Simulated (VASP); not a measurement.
Consider the following.

```xyz
8
Lattice="3.6016 0.0000 0.0000 -1.8008 3.1191 0.0000 0.0000 0.0000 12.1504" Properties=species:S:1:pos:R:3 pbc="T T T"
Ni     0.0000     2.0794     1.5188
Ni     1.8008     1.0397     7.5940
Ni     1.8008     1.0397    10.6316
Ni     0.0000     2.0794     4.5564
Sb     0.0000     0.0000     0.0000
Sb     0.0000     0.0000     6.0752
Sb     0.0000     2.0794     9.1128
Sb     1.8008     1.0397     3.0376
```
Starting moments (μB, in the order of the record's atoms Ni Ni Ni Ni Sb Sb Sb Sb): 2.0 2.0 2.0 2.0 0.0 0.0 0.0 0.0.

The numbers are results of PBE GGA, VASP's PBE PAW potentials (set 64) (plane waves; VASP 6.6.1), not measurements. Numerical set-up: 300 eV cut-off, 4×4×1 Γ-centred mesh, Gaussian smearing of 0.14 eV, potentials Ni Sb.

At this cut-off the stress carries a Pulay error, which pulls relaxed volumes low. Energy and stress use the plane-wave basis of the starting cell.

Task: The ions, cell shape and volume are relaxed. Which structure does the run end with?

Result: 
```xyz
8
Lattice="3.8798 0.0000 0.0000 -1.9399 3.3600 0.0000 0.0000 0.0000 10.9697" Properties=species:S:1:pos:R:3 pbc="T T T"
Ni     0.0000     2.2400     1.4576
Ni     1.9399     1.1200     6.9425
Ni     1.9399     1.1200     9.5121
Ni     0.0000     2.2400     4.0272
Sb     0.0000     0.0000     0.0000
Sb     0.0000     0.0000     5.4848
Sb     0.0000     2.2400     8.2273
Sb     1.9399     1.1200     2.7424
```
Space group P6_3/mmc (194), at a tolerance of 0.03 Å. The cell ends with 0.00 μB, on the sites 0.00 0.00 0.00 0.00 0.00 0.00 0.00 0.00 μB.

Task: How do energy and volume change from the first to the last step?

Result: The energy (σ→0) changes by -93.5 meV/atom and the volume by +4.8 %, in 20 ionic steps.

```tsv
step	E(σ→0) (eV)	max force (eV/Å)	pressure (GPa)	volume (Å³)
1	-38.7877	0.583	7.68	136.49
2	-38.9018	0.473	-5.20	153.30
3	-39.0162	0.501	-0.61	146.14
4	-39.0613	0.439	-0.47	146.01
5	-39.1722	0.239	0.11	145.60
6	-39.0727	1.151	2.67	144.65
7	-39.2146	0.026	0.47	145.38
8	-39.2220	0.217	0.87	145.19
9	-39.2738	0.391	-0.43	146.84
10	-39.2923	0.569	-1.32	148.09
11	-39.3291	0.696	-1.41	147.75
12	-39.3429	0.823	-1.33	147.42
13	-39.4132	0.695	-0.44	145.68
14	-39.4977	0.335	2.75	140.50
15	-39.5347	0.018	0.22	142.72
16	-39.5347	0.006	0.12	142.81
17	-39.5347	0.012	0.11	142.76
18	-39.5354	0.009	0.14	142.85
19	-39.5358	0.003	-0.08	143.04
20	-39.5359	0.004	0.01	143.00
```

The structure was generated: NiSb was put into an ordered model structure, which need not be its known phase. This run relaxes it. Symmetry was kept, so distortions that lower it aren't found. The k-mesh is coarse (spacing up to 0.57 per Å, 2π included), so the numbers may not be converged in it. The run is one of a series of settings (EDIFFG = -0.01, IBRION = 2, ISIF = 3, NSW = 50 against the base run), some of them coarse on purpose.
